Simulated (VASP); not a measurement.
Here is the system:

```
MgS
1.0
    3.69295     0.00000     0.00000
    0.00000     5.22262     0.00000
    0.00000     0.00000    29.83704
Mg S
8 8
Direct
  0.00000   0.00000   0.28340
  0.50000   0.50000   0.34529
  0.00000   0.00000   0.40717
  0.50000   0.50000   0.46906
  0.00000   0.00000   0.53094
  0.50000   0.50000   0.59283
  0.00000   0.00000   0.65471
  0.50000   0.50000   0.71660
  0.50000   0.00000   0.34529
  0.00000   0.50000   0.28340
  0.50000   0.00000   0.46906
  0.00000   0.50000   0.40717
  0.50000   0.00000   0.59283
  0.00000   0.50000   0.53094
  0.50000   0.00000   0.71660
  0.00000   0.50000   0.65471
```

Computed with PBE GGA, VASP's PBE PAW potentials (set 64) (plane waves; VASP). Numerical set-up: PREC = Normal, EDIFF = 1E-5, 400 eV cut-off, 6×4×1 Γ-centred mesh, Gaussian smearing of 0.050 eV, potentials Mg S.

Q: The ions are relaxed. Which structure does the run end with?

A: 
```
MgS
1.0
    3.69295     0.00000     0.00000
    0.00000     5.22262     0.00000
    0.00000     0.00000    29.83704
Mg S
8 8
Direct
  0.00000   0.00000   0.29211
  0.50000   0.50000   0.33842
  0.00000   0.00000   0.41021
  0.50000   0.50000   0.46676
  0.00000   0.00000   0.53324
  0.50000   0.50000   0.58979
  0.00000   0.00000   0.66158
  0.50000   0.50000   0.70789
  0.50000   0.00000   0.34605
  0.00000   0.50000   0.28079
  0.50000   0.00000   0.46979
  0.00000   0.50000   0.40618
  0.50000   0.00000   0.59382
  0.00000   0.50000   0.53021
  0.50000   0.00000   0.71921
  0.00000   0.50000   0.65395
```

Q: How much energy does the relaxation gain?

A: The energy (σ→0) changes by -26.5 meV/atom, in 12 ionic steps.

The cell is a thin slab with vacuum, built from MgS (rock salt): (110) face.
